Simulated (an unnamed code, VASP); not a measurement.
## AgW2 (W-Ag-W stack, (100) layers) in two plane-wave programs

Aim: how closely do two programs agree when they are given the same cell, functional and k mesh? The cell is taken from a series of runs on this material, whose earlier steps may have relaxed, scaled, displaced or heated it; both programs get it as it stands.

Program: the unnamed code. Level of theory: plane waves, with VASP 6.6.1 beside it; PBEsol. Results are calculated unless marked as measured.

### 1. The starting structure

The cell holds 3 atoms: 2 W and 1 Ag. Cell: a = 2.565 Å, b = 2.565 Å, c = 32.983 Å, α = 90.0°, β = 90.0°, γ = 90.0°. It derives from AgW2. Vacuum lies along c.

As a file:

```cif
data_structure
_symmetry_space_group_name_H-M 'P 1'
_symmetry_Int_Tables_number 1
_cell_length_a 2.5650
_cell_length_b 2.5650
_cell_length_c 32.9832
_cell_angle_alpha 90.000
_cell_angle_beta 90.000
_cell_angle_gamma 90.000
_cell_volume 217.00
loop_
_atom_site_label
_atom_site_type_symbol
_atom_site_fract_x
_atom_site_fract_y
_atom_site_fract_z
_atom_site_occupancy
W1 W 0.00000 0.00000 0.15855 1
W2 W 0.00000 0.00000 0.29896 1
Ag3 Ag 0.50000 0.50000 0.22875 1
```

### 2. VASP: zone-centre phonons, PBEsol

Second derivatives magnify differences that forces hide, and they need a tight electronic threshold.

Lines of VASP's logs that name or quote its potential files are left out.

File INCAR:

```
SYSTEM = AgW2
PREC = Accurate
ENCUT = 600
EDIFF = 1E-08
NELM = 120
ISMEAR = -1
SIGMA = 0.1
LREAL = .FALSE.
ALGO = Normal
GGA = PS
NBANDS = 17
LASPH = .TRUE.
LORBIT = 11
LWAVE = .FALSE.
LCHARG = .FALSE.
ISIF = 2
IBRION = 8
GGA_COMPAT = .FALSE.
NELMDL = -8
KPAR = 2
```

File POSCAR:

```
AgW2
1.0
    2.5649567768      0.0000000000      0.0000000000
    0.0000000000      2.5649567768      0.0000000000
    0.0000000000      0.0000000000     32.9832163078
W Ag
2 1
Direct
    0.0000000000      0.0000000000      0.1585495987
    0.0000000000      0.0000000000      0.2989558144
    0.5000000000      0.5000000000      0.2287527065
```

File KPOINTS:

```
Automatic mesh
0
Gamma
16 16 1
0 0 0
```

PAW data sets: W and Ag (PBE family, release 64).

The run is started by

```console
$ mpirun -np 2 vasp_std
```

Numbers of over 12 decimals in the logs are rounded to 6 here.

Log:

```text
[banner, memory and clock lines left out]
running    2 mpi-ranks, on    1 nodes
 distrk:  each k-point on    1 cores,    2 groups
 distr:  one band on    1 cores,    1 groups

 POSCAR found type information on POSCAR W Ag
 POSCAR found :  2 types and       3 ions
|                                                                             |
|               ----> ADVICE to this user running VASP <----                  |
|                                                                             |
|     You enforced a specific xc type in the INCAR file but a different       |
|     [... a line on the potential file left out ...]
|     I HOPE YOU KNOW WHAT YOU ARE DOING!                                     |
|                                                                             |

 LDA part: xc-table for (Slater+PW92), standard interpolation
 POSCAR, INCAR and KPOINTS ok, starting setup
 FFT: planning ... GRIDC
 FFT: planning ... GRID_SOFT
 FFT: planning ... GRID
 WAVECAR not read
 entering main loop
       N       E                     dE             d eps       ncg     rms          rms(c)
DAV:   1     0.140326571852E+03    0.14033E+03   -0.88207E+03  1538   0.111E+03
DAV:   2    -0.184872806997E+02   -0.15881E+03   -0.15150E+03  2256   0.221E+02
DAV:   3    -0.279717611863E+02   -0.94845E+01   -0.93310E+01  1862   0.596E+01
DAV:   4    -0.281841851638E+02   -0.21242E+00   -0.20963E+00  2222   0.893E+00
DAV:   5    -0.281885815163E+02   -0.43964E-02   -0.43912E-02  2178   0.113E+00
DAV:   6    -0.281886952378E+02   -0.11372E-03   -0.11371E-03  2316   0.147E-01
DAV:   7    -0.281886983906E+02   -0.31528E-05   -0.31527E-05  2187   0.197E-02
DAV:   8    -0.281886985646E+02   -0.17407E-06   -0.17407E-06  2355   0.338E-03    0.247E+01
DAV:   9    -0.266822149619E+02    0.15065E+01   -0.63893E+00  1743   0.290E+01    0.151E+01
DAV:  10    -0.264916682219E+02    0.19055E+00   -0.40928E+00  1699   0.190E+01    0.278E+00
DAV:  11    -0.262613563535E+02    0.23031E+00   -0.14935E+00  1723   0.139E+01    0.116E+00
DAV:  12    -0.262641314884E+02   -0.27751E-02   -0.70564E-02  1870   0.232E+00    0.667E-01
DAV:  13    -0.262612319801E+02    0.28995E-02   -0.17451E-02  1862   0.144E+00    0.190E-01
DAV:  14    -0.262609074347E+02    0.32455E-03   -0.12844E-03  1809   0.385E-01    0.524E-02
[...]
DAV:  23    -0.262609851767E+02   -0.11732E-05   -0.45211E-08  1444   0.123E-03    0.907E-04
DAV:  24    -0.262609870677E+02   -0.18910E-05   -0.37113E-08  1366   0.857E-04    0.264E-04
DAV:  25    -0.262609877787E+02   -0.71103E-06   -0.15161E-08  1177   0.488E-04    0.763E-05
DAV:  26    -0.262609882968E+02   -0.51807E-06   -0.55084E-09  1038   0.298E-04    0.194E-04
DAV:  27    -0.262609885467E+02   -0.24993E-06   -0.28047E-09  1055   0.125E-04    0.773E-05
DAV:  28    -0.262609886951E+02   -0.14836E-06   -0.23941E-09  1038   0.177E-04    0.607E-05
DAV:  29    -0.262609887264E+02   -0.31343E-07   -0.20770E-10   963   0.707E-05    0.202E-05
DAV:  30    -0.262609887362E+02   -0.97873E-08    0.86712E-12   871   0.407E-05
   1 F= -.26260989E+02 E0= -.26227633E+02  d E =-.667110E-01
 Linear response reoptimize wavefunctions to high precision
DAV:   1    -0.262609887399E+02   -0.36866E-08    0.42009E-11   988   0.171E-05
DAV:   2    -0.262609887399E+02   -0.18190E-11    0.49883E-11   834   0.717E-06
 Linear response DOF=           4
 Linear response progress:
  Degree of freedom:   1/  4
       N       E                     dE             d eps       ncg     rms          rms(c)
RMM:   1    -0.110502916033E+00   -0.11050E+00   -0.78288E-02  4323   0.168E+00
RMM:   2    -0.110321726351E+00    0.18119E-03   -0.10364E-03  4140   0.180E-01    0.148E-01
RMM:   3    -0.109431404127E+00    0.89032E-03   -0.33048E-04  4031   0.950E-02    0.845E-02
RMM:   4    -0.108959989116E+00    0.47142E-03   -0.46633E-04  4096   0.115E-01    0.157E-02
RMM:   5    -0.109000398351E+00   -0.40409E-04   -0.22339E-05  4672   0.220E-02    0.209E-02
RMM:   6    -0.108979543282E+00    0.20855E-04   -0.11932E-05  4580   0.153E-02    0.121E-03
RMM:   7    -0.108976407413E+00    0.31359E-05   -0.43940E-07  4826   0.269E-03    0.770E-04
RMM:   8    -0.108973130858E+00    0.32766E-05   -0.54116E-08  4894   0.726E-04    0.261E-04
RMM:   9    -0.108971544441E+00    0.15864E-05   -0.23595E-08  4932   0.345E-04    0.608E-05
RMM:  10    -0.108971534244E+00    0.10196E-07   -0.22051E-08  5273   0.159E-04    0.359E-05
RMM:  11    -0.108971514465E+00    0.19779E-07   -0.13567E-08  5109   0.128E-04    0.630E-06
RMM:  12    -0.108971523328E+00   -0.88628E-08    0.28905E-09  5410   0.101E-04    0.276E-06
 first order change of Fermi-energy  -0.21869E-02
 force on displaced ion       1 direction 1 :  -1.461   0.000  -0.004
 Linear response progress:
  Degree of freedom:   2/  4
       N       E                     dE             d eps       ncg     rms          rms(c)
RMM:   1    -0.168775570211E+00   -0.16878E+00   -0.80172E-02  2379   0.162E+00
RMM:   2    -0.166716051487E+00    0.20595E-02   -0.16985E-03  2308   0.233E-01    0.170E-01
RMM:   3    -0.166636074514E+00    0.79977E-04   -0.19267E-04  2425   0.871E-02    0.106E-01
RMM:   4    -0.166969412564E+00   -0.33334E-03   -0.38393E-04  2730   0.929E-02    0.710E-02
RMM:   5    -0.166652611125E+00    0.31680E-03   -0.26358E-04  2691   0.649E-02    0.229E-02
RMM:   6    -0.166602719582E+00    0.49892E-04   -0.16810E-05  2433   0.211E-02    0.708E-03
RMM:   7    -0.166588816179E+00    0.13903E-04   -0.20104E-06  2587   0.844E-03    0.238E-03
RMM:   8    -0.166586371027E+00    0.24452E-05   -0.24164E-07  2510   0.237E-03    0.120E-03
RMM:   9    -0.166584341198E+00    0.20298E-05   -0.71641E-08  2677   0.119E-03    0.188E-04
RMM:  10    -0.166583983231E+00    0.35797E-06    0.10315E-08  2715   0.430E-04    0.762E-05
RMM:  11    -0.166583937955E+00    0.45275E-07   -0.69699E-08  2843   0.212E-04    0.350E-05
RMM:  12    -0.166583876190E+00    0.61766E-07   -0.88282E-08  2749   0.190E-04    0.178E-05
RMM:  13    -0.166583909169E+00   -0.32980E-07   -0.93354E-08  2874   0.168E-04    0.122E-05
RMM:  14    -0.166583926592E+00   -0.17422E-07   -0.68193E-08  2857   0.181E-04    0.761E-06
RMM:  15    -0.166583962974E+00   -0.36382E-07   -0.61406E-08  2867   0.153E-04    0.297E-06
RMM:  16    -0.166583967348E+00   -0.43740E-08   -0.62556E-08  2796   0.135E-04    0.166E-06
 first order change of Fermi-energy   0.25351E+00
 force on displaced ion       1 direction 3 :   0.000   0.000  -4.914
 Linear response progress:
  Degree of freedom:   3/  4
       N       E                     dE             d eps       ncg     rms          rms(c)
RMM:   1    -0.280918573139E+00   -0.28092E+00   -0.19039E-01  4826   0.345E+00
RMM:   2    -0.280063832116E+00    0.85474E-03   -0.17340E-03  4160   0.356E-01    0.118E-01
RMM:   3    -0.279438909763E+00    0.62492E-03   -0.39777E-04  4214   0.119E-01    0.620E-02
RMM:   4    -0.279139717674E+00    0.29919E-03   -0.50251E-04  4290   0.128E-01    0.111E-02
RMM:   5    -0.279067886744E+00    0.71831E-04   -0.12663E-05  4453   0.223E-02    0.369E-03
RMM:   6    -0.279048519993E+00    0.19367E-04   -0.24073E-06  4399   0.884E-03    0.768E-04
RMM:   7    -0.279035666765E+00    0.12853E-04   -0.10892E-07  4705   0.178E-03    0.148E-04
RMM:   8    -0.279034430372E+00    0.12364E-05   -0.11131E-08  4809   0.319E-04    0.796E-05
RMM:   9    -0.279033824787E+00    0.60558E-06   -0.93193E-09  4866   0.158E-04    0.321E-05
RMM:  10    -0.279033290453E+00    0.53433E-06   -0.88671E-09  4900   0.120E-04    0.933E-06
RMM:  11    -0.279033331432E+00   -0.40979E-07   -0.50496E-09  5097   0.789E-05    0.191E-06
RMM:  12    -0.279033362205E+00   -0.30772E-07   -0.42087E-09  4959   0.657E-05    0.538E-07
RMM:  13    -0.279033362490E+00   -0.28527E-09   -0.75531E-09  4060   0.626E-05    0.135E-07
 first order change of Fermi-energy   0.87679E-03
 force on displaced ion       3 direction 1 :  -2.673   0.000   0.000
 Linear response progress:
  Degree of freedom:   4/  4
       N       E                     dE             d eps       ncg     rms          rms(c)
RMM:   1    -0.349892894929E+00   -0.34989E+00   -0.18853E-01  2733   0.362E+00
RMM:   2    -0.347222623732E+00    0.26703E-02   -0.28419E-03  2329   0.437E-01    0.179E-01
RMM:   3    -0.347113804230E+00    0.10882E-03   -0.49501E-04  2449   0.126E-01    0.135E-01
RMM:   4    -0.347644454099E+00   -0.53065E-03   -0.95608E-04  2609   0.139E-01    0.131E-01
RMM:   5    -0.346944951444E+00    0.69950E-03   -0.56934E-04  2562   0.119E-01    0.217E-02
RMM:   6    -0.346888761052E+00    0.56190E-04   -0.38331E-05  2363   0.388E-02    0.374E-03
RMM:   7    -0.346870481499E+00    0.18280E-04   -0.11977E-06  2607   0.640E-03    0.126E-03
RMM:   8    -0.346857730140E+00    0.12751E-04   -0.11026E-07  2506   0.171E-03    0.369E-04
RMM:   9    -0.346853999313E+00    0.37308E-05   -0.35502E-08  2615   0.619E-04    0.907E-05
RMM:  10    -0.346853348190E+00    0.65112E-06    0.48353E-08  2685   0.233E-04    0.471E-05
RMM:  11    -0.346853453481E+00   -0.10529E-06    0.17414E-08  2737   0.128E-04    0.177E-05
RMM:  12    -0.346853471213E+00   -0.17731E-07   -0.20397E-10  2712   0.121E-04    0.134E-05
RMM:  13    -0.346853514691E+00   -0.43478E-07    0.10525E-08  2776   0.126E-04    0.105E-05
RMM:  14    -0.346853506015E+00    0.86762E-08   -0.11293E-09  2820   0.906E-05    0.316E-06
 first order change of Fermi-energy   0.17625E-03
 force on displaced ion       3 direction 3 :   0.000  -0.000  -8.782
 Linear response finished
```

Hardware: 2 MPI ranks of Intel Xeon Platinum 8488C (Sapphire Rapids), shared host.

From OUTCAR (step 2):

```text
ion  position               nearest neighbor table
   1  0.000  0.000  0.159-   3 2.94   3 2.94   3 2.94   3 2.94
   2  0.000  0.000  0.299-   3 2.94   3 2.94   3 2.94   3 2.94
   3  0.500  0.500  0.229-   1 2.94   1 2.94   1 2.94   1 2.94   2 2.94   2 2.94   2 2.94   2 2.94

  LATTYP: Found a simple tetragonal cell.
 ALAT       =     2.5649567768
 C/A-ratio  =    12.8591704180

 Subroutine GETGRP returns: Found 16 space group operations
 (whereof  8 operations were pure point group operations)

The static configuration has the point symmetry C_4v.
 The point group associated with its full space group is D_4h.

 Found     45 irreducible k-points:

   k-points           NKPTS =     45   k-points in BZ     NKDIM =     45   number of bands    NBANDS=     17

   dimension x,y,z NGX =    20 NGY =   20 NGZ =  270
   dimension x,y,z NGXF=    40 NGYF=   40 NGZF=  540

   ENCUT  =  600.0 eV  44.10 Ry    6.64 a.u.   5.12  5.12 65.88*2*pi/ulx,y,z

   NELECT =      23.0000    total number of electrons

 k-points in reciprocal lattice and weights: Automatic mesh
   0.00000000  0.00000000  0.00000000       0.004
   0.06250000  0.00000000  0.00000000       0.016
   0.12500000  0.00000000  0.00000000       0.016
   0.18750000  0.00000000  0.00000000       0.016
   0.25000000  0.00000000  0.00000000       0.016
   0.31250000  0.00000000  0.00000000       0.016
   0.37500000  0.00000000  0.00000000       0.016
   0.43750000  0.00000000  0.00000000       0.016
   0.50000000  0.00000000  0.00000000       0.008
[...]
0.50000000  0.43750000  0.00000000       0.016
   0.50000000  0.50000000  0.00000000       0.004

 average (electrostatic) potential at core
       1 -47.6588       2 -47.6588       3 -82.1272

  Total       -0.7721499     -0.7721499     -0.2407677      0.0000000      0.0000000      0.0000000
  in kB       -5.7011058     -5.7011058     -1.7776887      0.0000000      0.0000000      0.0000000
  external PRESSURE =      -4.3933001 kB  Pullay stress =       0.0000000 kB

  energy-cutoff  :      600.00
  volume of cell :      217.00
      direct lattice vectors                 reciprocal lattice vectors
     2.564956777  0.000000000  0.000000000     0.389870118  0.000000000  0.000000000
     0.000000000  2.564956777  0.000000000     0.000000000  0.389870118  0.000000000
     0.000000000  0.000000000 32.983216308     0.000000000  0.000000000  0.030318450

 POSITION                                       TOTAL-FORCE (eV/Angst)
 -----------------------------------------------------------------------------------
      0.00000      0.00000      5.22948         0.000000     -0.000000      0.048605
      0.00000      0.00000      9.86052         0.000000      0.000000     -0.048605
      1.28248      1.28248      7.54500         0.000000      0.000000      0.000000
 -----------------------------------------------------------------------------------
    total drift:                               -0.000000     -0.000000      0.000009

 Eigenvectors and eigenvalues of the dynamical matrix
 ----------------------------------------------------

   1 f  =    5.075130 THz    31.887979 2PiTHz  169.288098 cm-1    20.989040 meV
             X         Y         Z           dx          dy          dz
      0.000000  0.000000  5.229476    -0.000000    0.000000   -0.337264
      0.000000  0.000000  9.860524    -0.000000    0.000000   -0.337264
      1.282478  1.282478  7.545000     0.000000   -0.000000    0.878923

   2 f  =    2.799708 THz    17.591083 2PiTHz   93.388202 cm-1    11.578656 meV
             X         Y         Z           dx          dy          dz
      0.000000  0.000000  5.229476     0.334277   -0.043970    0.000000
      0.000000  0.000000  9.860524     0.334277   -0.043970   -0.000000
      1.282478  1.282478  7.545000    -0.871498    0.114636    0.000000

   3 f  =    2.799708 THz    17.591083 2PiTHz   93.388202 cm-1    11.578656 meV
             X         Y         Z           dx          dy          dz
      0.000000  0.000000  5.229476     0.043970    0.334277   -0.000000
      0.000000  0.000000  9.860524     0.043970    0.334277   -0.000000
      1.282478  1.282478  7.545000    -0.114636   -0.871498   -0.000000

   4 f  =    2.684280 THz    16.865830 2PiTHz   89.537948 cm-1    11.101286 meV
             X         Y         Z           dx          dy          dz
      0.000000  0.000000  5.229476     0.000000    0.000000   -0.707107
      0.000000  0.000000  9.860524     0.000000    0.000000    0.707107
      1.282478  1.282478  7.545000    -0.000000    0.000000    0.000000

   5 f  =    1.449715 THz     9.108827 2PiTHz   48.357283 cm-1     5.995536 meV
             X         Y         Z           dx          dy          dz
      0.000000  0.000000  5.229476     0.704958    0.055083    0.000000
      0.000000  0.000000  9.860524    -0.704958   -0.055083   -0.000000
      1.282478  1.282478  7.545000     0.000000    0.000000    0.000000

   6 f  =    1.449715 THz     9.108827 2PiTHz   48.357283 cm-1     5.995536 meV
             X         Y         Z           dx          dy          dz
      0.000000  0.000000  5.229476     0.055083   -0.704958   -0.000000
      0.000000  0.000000  9.860524    -0.055083    0.704958    0.000000
      1.282478  1.282478  7.545000    -0.000000    0.000000    0.000000

   7 f/i=    0.001771 THz     0.011125 2PiTHz    0.059059 cm-1     0.007322 meV
             X         Y         Z           dx          dy          dz
      0.000000  0.000000  5.229476     0.113203   -0.611155   -0.000000
      0.000000  0.000000  9.860524     0.113203   -0.611155   -0.000000
      1.282478  1.282478  7.545000     0.086842   -0.468837   -0.000000

   8 f/i=    0.001771 THz     0.011125 2PiTHz    0.059059 cm-1     0.007322 meV
             X         Y         Z           dx          dy          dz
      0.000000  0.000000  5.229476    -0.611155   -0.113203   -0.000000
      0.000000  0.000000  9.860524    -0.611155   -0.113203   -0.000000
      1.282478  1.282478  7.545000    -0.468837   -0.086842   -0.000000

   9 f/i=    0.004085 THz     0.025669 2PiTHz    0.136272 cm-1     0.016896 meV
             X         Y         Z           dx          dy          dz
      0.000000  0.000000  5.229476    -0.000000   -0.000000    0.621493
      0.000000  0.000000  9.860524    -0.000000   -0.000000    0.621493
      1.282478  1.282478  7.545000    -0.000000   -0.000000    0.476963

 ELASTIC MODULI CONTR FROM IONIC RELAXATION (kBar)
 Direction    XX          YY          ZZ          XY          YZ          ZX
 --------------------------------------------------------------------------------
 XX         -96.0242    -96.0242   -203.8536      0.0000     -0.0000      0.0000
 YY         -96.0242    -96.0242   -203.8536      0.0000     -0.0000      0.0000
 ZZ        -203.8536   -203.8536   -432.7686      0.0000     -0.0000      0.0000
 XY           0.0000      0.0000      0.0000      0.0000      0.0000      0.0000
 YZ          -0.0000     -0.0000     -0.0000      0.0000   -212.8859      0.0000
 ZX           0.0000      0.0000      0.0000      0.0000      0.0000    -28.7137
 --------------------------------------------------------------------------------
```

This run has no spin polarisation. Its electron count is odd, so without a moment it is a metal by construction.

[end of part 1 of 2]

[Lines on the potential files, build, host, timing and source positions are cut from VASP's logs without a mark.]

[Logs are printed without paths, hosts, clocks, repeated set-up lines and the standing remarks that a program may print on its own settings, such as how far it seeks lower states.]

[Hosts, paths, dates, database ids (printed as entryN), source tags and the programs' standing remarks are cut or masked in the printed files.]

[VASP runs that did not converge can be left out without a line of their own.]
